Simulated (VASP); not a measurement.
# A VASP study of InP (PBE + D3(BJ)): structure first, properties next, part 2 of 7

Aim: relax InP with PBE + D3(BJ), compute its properties on that cell and hold them against experiment. The start is a cell from a database of measured crystal structures.

VASP 6.6.1, plane waves and PAW; the level of theory is named at each step.

So far, gap on the k-mesh (eV): step 2 (full relaxation (PBE + D3(BJ))) 0.626; step 3 (second relaxation) 0.626. The relaxed cell has a = 5.891 Å (conventional setting).

## 4. Density, ELF and potential (PBE + D3(BJ))

Level of this step: PBE with D3(BJ); plane waves and PAW (In_d, P) (VASP).

The relaxed cell gets a fresh self-consistent run, on a basis set for its own volume, to fix the density and to check the remaining stress.

The input, INCAR:

```
SYSTEM = InP
PREC = Accurate
ENCUT = 400
EDIFF = 1E-06
NELM = 100
ISMEAR = 0
SIGMA = 0.05
LREAL = .FALSE.
ALGO = Normal
GGA = PE
IVDW = 12
NBANDS = 15
LORBIT = 11
LWAVE = .FALSE.
LCHARG = .TRUE.
ISIF = 2
LELF = .TRUE.
LVHAR = .TRUE.
```

The input, POSCAR:

```
InP
1.0
    0.0000000000      2.9457387471      2.9457387471
    2.9457387471      0.0000000000      2.9457387471
    2.9457387471      2.9457387471      0.0000000000
In P
1 1
Direct
    0.0000000000      0.0000000000      0.0000000000
    0.2500000000      0.2500000000      0.2500000000
```

The input, KPOINTS:

```
Automatic mesh
0
Gamma
7 7 7
0 0 0
```

Potentials, in the order of the species: In_d and P (PBE family, release 64).

On the command line:

```sh
mpirun -np 2 vasp_std
```

What it wrote:

```text
[banner, memory and clock lines left out]
running    2 mpi-ranks, on    1 nodes
 distrk:  each k-point on    2 cores,    1 groups
 distr:  one band on    1 cores,    2 groups

 POSCAR found type information on POSCAR InP
 POSCAR found :  2 types and       2 ions
 LDA part: xc-table for (Slater+PW92), standard interpolation
|                                                                             |
|           W    W    AA    RRRRR   N    N  II  N    N   GGGG   !!!           |
|           W    W   A  A   R    R  NN   N  II  NN   N  G    G  !!!           |
|           W    W  A    A  R    R  N N  N  II  N N  N  G       !!!           |
|           W WW W  AAAAAA  RRRRR   N  N N  II  N  N N  G  GGG   !            |
|           WW  WW  A    A  R   R   N   NN  II  N   NN  G    G                |
|           W    W  A    A  R    R  N    N  II  N    N   GGGG   !!!           |
|                                                                             |
|     The number of bands has been changed from the values supplied in        |
|     The orbitals not found in the WAVECAR file will be initialized with     |
|     random numbers, which is usually adequate. For correlated               |
|     calculations, however, you should redo the groundstate calculation.     |
|     I found NBANDS = 15. Now, NBANDS = 16.                                  |
|                                                                             |

 POSCAR, INCAR and KPOINTS ok, starting setup
 FFT: planning ... GRIDC
 FFT: planning ... GRID_SOFT
 FFT: planning ... GRID
 WAVECAR not read
 entering main loop
       N       E                     dE             d eps       ncg     rms          rms(c)
DAV:   1     0.101015070464E+03    0.10102E+03   -0.70865E+03   640   0.103E+03
DAV:   2    -0.221693623030E+01   -0.10323E+03   -0.98708E+02   728   0.265E+02
DAV:   3    -0.863199493785E+01   -0.64151E+01   -0.63916E+01   776   0.690E+01
DAV:   4    -0.880032426591E+01   -0.16833E+00   -0.16827E+00   888   0.120E+01
DAV:   5    -0.880800427987E+01   -0.76800E-02   -0.76798E-02   864   0.217E+00    0.553E+00
DAV:   6    -0.841722026439E+01    0.39078E+00   -0.61558E-01  1032   0.126E+01    0.332E+00
DAV:   7    -0.838942752292E+01    0.27793E-01   -0.15987E-01   904   0.310E+00    0.125E+00
DAV:   8    -0.838992914181E+01   -0.50162E-03   -0.15091E-02   792   0.145E+00    0.300E-01
DAV:   9    -0.839055307886E+01   -0.62394E-03   -0.12728E-03   752   0.385E-01    0.145E-01
DAV:  10    -0.839070055326E+01   -0.14747E-03   -0.23354E-04   928   0.198E-01    0.939E-02
DAV:  11    -0.839078005156E+01   -0.79498E-04   -0.12073E-04   752   0.941E-02    0.390E-02
DAV:  12    -0.839077948111E+01    0.57045E-06   -0.74136E-06   784   0.254E-02
   1 F= -.90073746E+01 E0= -.90073746E+01  d E =-.461237E-13
```

Run time: 8.8 s. Hardware: 2 MPI ranks of AMD EPYC 7R43, shared host; peak memory 0.22 GiB; 16 s of CPU time.

From OUTCAR (step 4):

```text
The static configuration has the point symmetry T_d .

 Found     20 irreducible k-points:

   k-points           NKPTS =     20   k-points in BZ     NKDIM =     20   number of bands    NBANDS=     16

   NELECT =      18.0000    total number of electrons

 E-fermi :   5.2592

 k-point     1 :       0.0000    0.0000    0.0000
  band No.  band energies     occupation
    ...
      5      -8.9919      2.00000
      6      -6.3900      2.00000
      7       5.0225      2.00000
      8       5.0225      2.00000
      9       5.0225      2.00000
     10       5.6483      0.00000
     11       9.1130      0.00000
     12       9.1130      0.00000
     13       9.1130      0.00000
     14      13.5299      0.00000
    ...

 k-point     2 :       0.1429    0.0000    0.0000
  band No.  band energies     occupation
    ...
      5      -8.9916      2.00000
      6      -6.1637      2.00000
      7       3.2105      2.00000
      8       4.7938      2.00000
      9       4.7938      2.00000
     10       6.6964      0.00000
     11       9.3391      0.00000
     12       9.4526      0.00000
     13       9.4526      0.00000
     14      13.7258      0.00000
    ...

 Edisp (eV)   -0.61660

  Total       0.00170     0.00170     0.00170     0.00000     0.00000     0.00000
  in kB       0.05318     0.05318     0.05318     0.00000     0.00000     0.00000
  external pressure =        0.05 kB  Pullay stress =        0.00 kB

 POSITION                                       TOTAL-FORCE (eV/Angst)
 -----------------------------------------------------------------------------------
      0.00000      0.00000      0.00000         0.000000      0.000000      0.000000
      1.47287      1.47287      1.47287        -0.000000     -0.000000     -0.000000
 -----------------------------------------------------------------------------------
    total drift:                                0.000000      0.000000      0.000000

  FREE ENERGIE OF THE ION-ELECTRON SYSTEM (eV)
  ---------------------------------------------------
  free  energy   TOTEN  =        -9.0073745682 eV

  energy  without entropy=       -9.0073745682  energy(sigma->0) =       -9.00737457

[... 8 parts as in an earlier step ...]

[... 5 further parts left out ...]
```

Numbers from this step:

| Property | Result |
| --- | --- |
| SCF cycles | 12 |
| bands | 16 |
| Fermi energy | 5.259 eV |
| pressure | 0.005318 GPa |
| gap on the k-mesh | 0.6258 eV |
| least direct gap on the k-mesh | 0.6258 eV |

Valence electrons inside each PAW sphere by angular momentum. Sphere charges, by row:

```csv
atom,s (e),p (e),d (e),tot (e)
In1,0.826,0.752,9.898,11.48
P2,1.031,1.489,0,2.52
```

ELF in the ac plane of a cell with a along [110], b along [-110] and c along [001] of the cube at fractional y = 0.000, with atoms of In and P within 0.2 Å of it. It is the smooth field of the valence electrons, not physical close to the nuclei.

Ten even steps from '_' (0.01) to '@' (0.87), each cell a mean:
```
__..--==##%%%%##==--..____::--++##%%##++--::__
..::==##@@@@@@@@##==::..::--++%%@@@@@@%%++--::
::--++@@@@####@@@@++--::--==##@@%%**%%@@##==--
::--##@@%%--==%%@@##--::::++@@@@**::**@@%%++::
..--**%%##==++##%%**--..::++%%%%**==**%%%%++::
__..++##%%%%%%%%##++..____--**%%%%%%%%%%**--__
____::++##%%%%##++::______..==##%%%%%%##==..__
____..--++****++::..________..==******==..____
________..::::..______________..::::::..______
______________________________________________
______________________________________________
......____________..........______________....
::::::..________..::::::::::..__________..::::
::--::::..____..::::--::----::..______..::----
__::--::......::::--::__..::--::......::--::..
____------====------______::----======----..__
```
Columns run along a (8.3 Å), rows up along c (5.9 Å), edges of the conventional cell, whose origin can differ from the input's. Atoms in or near the plane, at fractional coordinates: In at (0.50, 0.00), In at (0.00, 0.00), P at (0.75, 0.75), P at (0.25, 0.75).

Electrostatic potential energy in the ac plane of a cell with a along [110], b along [-110] and c along [001] of the cube at fractional y = 0.000, with atoms of In and P within 0.2 Å of it. With pseudopotentials it is smooth inside the atoms' cores, unlike the true potential.

Ten even steps from '0' (-88 eV) to '9' (4 eV), each cell a mean:
```
02699999961004899999830
35898778985346898789863
78986226898789974247998
99983003899999961016999
99984004899999961026999
99997557999999986468999
99999889999999999899999
99999999999999999999999
99999999999999999999999
99999999999999999999999
99999999999999999999999
99999999999999999999999
99999999999999999999999
67999999987568999999986
13799999973125899999852
01599999951003799999730
```
Columns run along a (8.3 Å; values clipped at the 3rd and 97th percentile), rows up along c (5.9 Å), edges of the conventional cell, whose origin can differ from the input's. Atoms in or near the plane, at fractional coordinates: In at (0.50, 0.00), In at (0.00, 0.00), P at (0.75, 0.75), P at (0.25, 0.75).

Valence density in the ac plane of a cell with a along [110], b along [-110] and c along [001] of the cube at fractional y = 0.000, with atoms of In and P within 0.2 Å of it. It is the smooth field of the valence electrons, not physical close to the nuclei.

Ten steps, logarithmic in the rise over the least value, from '_' (0 e/Å³) to '@' (10 e/Å³), each cell a mean:
```
@@%%++------------++%%@@@@**==----------==##@@
##**================**##**++==============++**
==----============----====--==============--==
::----====::::====----::----====--__--====----
::::--====----====--::::::::--====::====--::::
::::::--========--::::::::::--==========--::::
::::::----====--::::::::::::::----==----::::::
::::::::::----::::::::::::::::::----::::::::::
::::::::::::::::::::::::::::::::::::::::::::::
::::::::::::::::::::::::::::::::::::::::::::::
::::::::::::::::::::::::::::::::::::::::::::::
::::::::::::::::::::::::::::::::::::::::::::::
----::::::::::::::::------::::::::::::::::::--
++==--::::::::::::--==++++==::::::::::::--==++
%%##==--::::::::--==##%%%%**--::::::::::--**%%
@@%%++--::::::::--++%%@@@@##==--::::::--==##@@
```
Columns run along a (8.3 Å), rows up along c (5.9 Å), edges of the conventional cell, whose origin can differ from the input's. Atoms in or near the plane, at fractional coordinates: In at (0.50, 0.00), In at (0.00, 0.00), P at (0.75, 0.75), P at (0.25, 0.75).

In this run the pressure is 0.01 GPa, small enough to go on; single stress components reach 0.01 GPa.

## 5. Band structure (PBE + D3(BJ))

Levels along the symmetry lines show where the bands peak and cross; KPOINTS_OPT computes them in the converged potential.

The input, INCAR:

```
SYSTEM = InP
PREC = Accurate
ENCUT = 400
EDIFF = 1E-06
NELM = 100
ISMEAR = 0
SIGMA = 0.05
LREAL = .FALSE.
ALGO = Normal
GGA = PE
IVDW = 12
NBANDS = 21
LORBIT = 11
LWAVE = .FALSE.
LCHARG = .FALSE.
KPAR = 2
```

POSCAR is that of step 4.

KPOINTS is that of step 4.

The input, KPOINTS_OPT:

```
Line mode
16
Line-mode
Reciprocal
  0.00000000   0.00000000   0.00000000 GAMMA
  0.50000000   0.00000000   0.50000000 X

  0.50000000   0.00000000   0.50000000 X
  0.50000000   0.25000000   0.75000000 W

  0.50000000   0.25000000   0.75000000 W
  0.37500000   0.37500000   0.75000000 K

  0.37500000   0.37500000   0.75000000 K
  0.00000000   0.00000000   0.00000000 GAMMA

  0.00000000   0.00000000   0.00000000 GAMMA
  0.50000000   0.50000000   0.50000000 L

  0.50000000   0.50000000   0.50000000 L
  0.62500000   0.25000000   0.62500000 U

  0.62500000   0.25000000   0.62500000 U
  0.50000000   0.25000000   0.75000000 W

  0.50000000   0.25000000   0.75000000 W
  0.50000000   0.50000000   0.50000000 L

  0.50000000   0.50000000   0.50000000 L
  0.37500000   0.37500000   0.75000000 K

  0.62500000   0.25000000   0.62500000 U
  0.50000000   0.00000000   0.50000000 X
```

On the command line:

```sh
mpirun -np 2 vasp_std
```

What it wrote:

```text
[... set-up lines as in an earlier step ...]
 entering main loop
       N       E                     dE             d eps       ncg     rms          rms(c)
DAV:   1     0.117202113477E+03    0.11720E+03   -0.65906E+03   871   0.777E+02
DAV:   2     0.111016046267E+01   -0.11609E+03   -0.10886E+03   901   0.241E+02
DAV:   3    -0.852954930264E+01   -0.96397E+01   -0.95431E+01   988   0.669E+01
DAV:   4    -0.879565561692E+01   -0.26611E+00   -0.26583E+00   999   0.111E+01
DAV:   5    -0.880810881310E+01   -0.12453E-01   -0.12452E-01  1230   0.226E+00    0.555E+00
DAV:   6    -0.841826716235E+01    0.38984E+00   -0.41293E-01  1303   0.964E+00    0.324E+00
DAV:   7    -0.838936493579E+01    0.28902E-01   -0.11157E-01  1244   0.228E+00    0.126E+00
DAV:   8    -0.838997461239E+01   -0.60968E-03   -0.14146E-02  1039   0.104E+00    0.266E-01
DAV:   9    -0.839053871064E+01   -0.56410E-03   -0.10069E-03   996   0.250E-01    0.122E-01
DAV:  10    -0.839069893083E+01   -0.16022E-03   -0.17682E-04  1067   0.163E-01    0.663E-02
DAV:  11    -0.839078027677E+01   -0.81346E-04   -0.11096E-04   925   0.757E-02    0.275E-02
DAV:  12    -0.839077947442E+01    0.80236E-06   -0.48402E-06   993   0.144E-02
   1 F= -.90073746E+01 E0= -.90073746E+01  d E =-.418013E-19
 Start KPOINTS_OPT (optional k-point list driver)
k-point batch [1-20\160]
       N       E                     dE             ncg
DAV:   1     0.943780603575E+03   -0.59549E+04      874
DAV:   2    -0.147297581144E+04   -0.24168E+04      895
DAV:   3    -0.167457390295E+04   -0.20160E+03     1008
DAV:   4    -0.168010496840E+04   -0.55311E+01     1039
DAV:   5    -0.168037207887E+04   -0.26711E+00     1158
DAV:   6    -0.168037946123E+04   -0.73824E-02     1104
DAV:   7    -0.168037960197E+04   -0.14074E-03     1156
DAV:   8    -0.168037960379E+04   -0.18205E-05      928
DAV:   9    -0.168037960395E+04   -0.16046E-06      638
[...]
k-point batch [141-160\160]
       N       E                     dE             ncg
DAV:   1     0.680056967834E+03   -0.10852E+05      873
DAV:   2    -0.159838249375E+04   -0.22784E+04      893
DAV:   3    -0.179000376818E+04   -0.19162E+03     1082
DAV:   4    -0.179536265762E+04   -0.53589E+01      986
DAV:   5    -0.179561512812E+04   -0.25247E+00     1251
DAV:   6    -0.179561808567E+04   -0.29575E-02     1026
DAV:   7    -0.179561818913E+04   -0.10346E-03     1239
DAV:   8    -0.179561818999E+04   -0.85938E-06      843
```

Run time: 48 s. Hardware: 2 MPI ranks; peak memory 0.28 GiB.

Parts of OUTCAR (step 5):

```text
   k-points           NKPTS =     20   k-points in BZ     NKDIM =     20   number of bands    NBANDS=     21

   NELECT =      18.0000    total number of electrons

 E-fermi :   5.3240

 k-point     1 :       0.0000    0.0000    0.0000
  band No.  band energies     occupation
    ...
      5      -8.9921      2.00000
      6      -6.3899      2.00000
      7       5.0227      2.00000
      8       5.0227      2.00000
      9       5.0227      2.00000
     10       5.6483      0.00000
     11       9.1129      0.00000
     12       9.1129      0.00000
     13       9.1129      0.00000
     14      13.5297      0.00000
    ...

 Edisp (eV)   -0.61660

  Total       0.00383     0.00383     0.00383    -0.00000     0.00000    -0.00000
  in kB       0.11997     0.11997     0.11997    -0.00000     0.00000    -0.00000
  external pressure =        0.12 kB  Pullay stress =        0.00 kB

  FREE ENERGIE OF THE ION-ELECTRON SYSTEM (eV)
  ---------------------------------------------------
  free  energy   TOTEN  =        -9.0073745615 eV

  energy  without entropy=       -9.0073745615  energy(sigma->0) =       -9.00737456

[... 9 parts as in an earlier step ...]

[... 8 further parts left out ...]
```

Spin-orbit coupling is off here; it can split and shift levels that hold much weight on In by tenths of an eV or more.

Numbers from this step:

| Item | Value |
| --- | --- |
| bands | 21 |
| Fermi energy | 5.324 eV |
| pressure | 0.01200 GPa |
| least gap on mesh and path | 0.6252 eV |
| least direct gap on mesh and path | 0.6256 eV |

Electronic bands along the path, in eV, zero at the valence-band top; v1 is the highest filled band, c1 the lowest empty one:

```csv
point,v3,v2,v1,c1,c2,c3,c4
Γ,0.00,0.00,0.00,0.63,4.09,4.09,4.09
0.53 of the way,-3.55,-1.48,-1.48,2.40,3.08,6.57,6.57
X,-5.68,-2.27,-2.27,1.79,2.27,9.12,9.49
0.53 of the way,-5.61,-2.63,-2.61,2.81,3.18,7.43,7.56
W,-5.54,-2.89,-2.84,4.29,4.32,5.53,6.21
0.53 of the way,-5.54,-3.15,-2.27,3.04,4.38,6.43,6.97
K,-5.54,-3.23,-1.89,2.37,4.36,7.47,7.50
0.47 of the way,-3.98,-2.14,-0.64,2.85,4.81,5.10,5.15
Γ,0.00,0.00,0.00,0.63,4.09,4.09,4.09
0.47 of the way,-3.17,-0.49,-0.49,1.77,4.74,4.74,5.09
L,-5.65,-0.95,-0.95,1.46,4.81,4.81,7.07
0.47 of the way,-5.52,-2.33,-1.31,2.61,4.45,5.65,6.97
U,-5.54,-3.23,-1.89,2.37,4.36,7.47,7.50
0.47 of the way,-5.54,-3.15,-2.27,3.04,4.38,6.43,6.97
W,-5.54,-2.89,-2.84,4.29,4.32,5.53,6.21
0.47 of the way,-5.46,-2.74,-1.68,3.23,4.19,5.85,7.28
L,-5.65,-0.95,-0.95,1.46,4.81,4.81,7.07
0.47 of the way,-5.52,-2.33,-1.31,2.61,4.45,5.65,6.97
K,-5.54,-3.23,-1.89,2.37,4.36,7.47,7.50
jump to U,-5.54,-3.23,-1.89,2.37,4.36,7.47,7.50
0.53 of the way,-5.65,-2.64,-2.18,2.04,2.79,8.39,8.72
X,-5.68,-2.27,-2.27,1.79,2.27,9.12,9.49
```

Of the projections kept (In, P), the largest for each band there, as a share of the weight inside these atoms' spheres; weight between the spheres isn't counted:

```csv
point,v3,v2,v1,c1,c2,c3,c4
Γ,P 0.76,P 0.76,P 0.76,In 0.51,In 0.96,In 0.96,In 0.96
X,In 0.76,P 0.60,P 0.60,In 0.75,In 0.72,P 0.81,In 0.59
W,In 0.77,P 0.60,P 0.54,P 0.64,P 0.53,In 0.76,In 0.92
K,In 0.75,P 0.56,P 0.62,In 0.72,P 0.54,In 0.63,In 0.51
Γ,P 0.76,P 0.76,P 0.76,In 0.51,In 0.96,In 0.96,In 0.96
L,In 0.66,P 0.67,P 0.67,In 0.66,In 0.86,In 0.86,P 0.73
```

The electronic bands as a text plot (rows in eV, shown from -5.7 to 6.6 only):

```
    6.4 |    +       +++               +     +  +++         +
    5.9 |   +        ++    ++               +    +  ++     +
    5.3 |                 + ++++      +    +      ++  +   +
    4.8 |  +             + ++++ +    ++++++  ++        +++  +
    4.3 |++          ++++     +++++++      ++  +++++++++  ++ +
    3.8 |++         ++          +                + ++         +
    3.3 |  + +      +  +
    2.8 |   + ++   +      ++++              ++  +    +     ++  +
    2.3 |  + ++ ++++    ++    ++           +  ++      +   +  ++++
    1.8 | +    ++++             +   +++++ +            + +      +
    1.2 |                          +     +              +
    0.7 |+                       ++
    0.2 |                        **
   -0.3 |**                   **** ***
   -0.8 |  **               ** *   *  *****            ***
   -1.3 | *  *            **  * *          ***       *** ***
   -1.8 |  *  **        **          *         **    * *   * ***
   -2.3 |       ****   *     * *            *   *  * *     *   **
   -2.9 |   *       ***    ** *      *       *   ****       * **
   -3.4 |    *         ****                   ***            *
   -3.9 |     *              *        *
   -4.4 |                              *
   -4.9 |      *           **
   -5.4 |       ***********             *************************
         Γ       X    W  K        Γ      L     U  W     L   K|U X
```

The path finds the gap of the mesh within 0.02 eV, so the mesh comes close to both band edges.

(Continued in part 3 of 7.)

[Lines on the potential files, build, host, timing and source positions are cut from VASP's logs without a mark.]

[Logs are printed without paths, hosts, clocks, repeated set-up lines and the standing remarks that a program may print on its own settings, such as how far it seeks lower states.]

[Hosts, paths, dates, database ids (printed as entryN), source tags and the programs' standing remarks are cut or masked in the printed files.]

[A measured line is paired with the nearest computed mode of its activity, which favours agreement.]

[In band tables of VASP the shares of atoms and orbitals are scaled to a sum of 1 inside the atoms' spheres.]
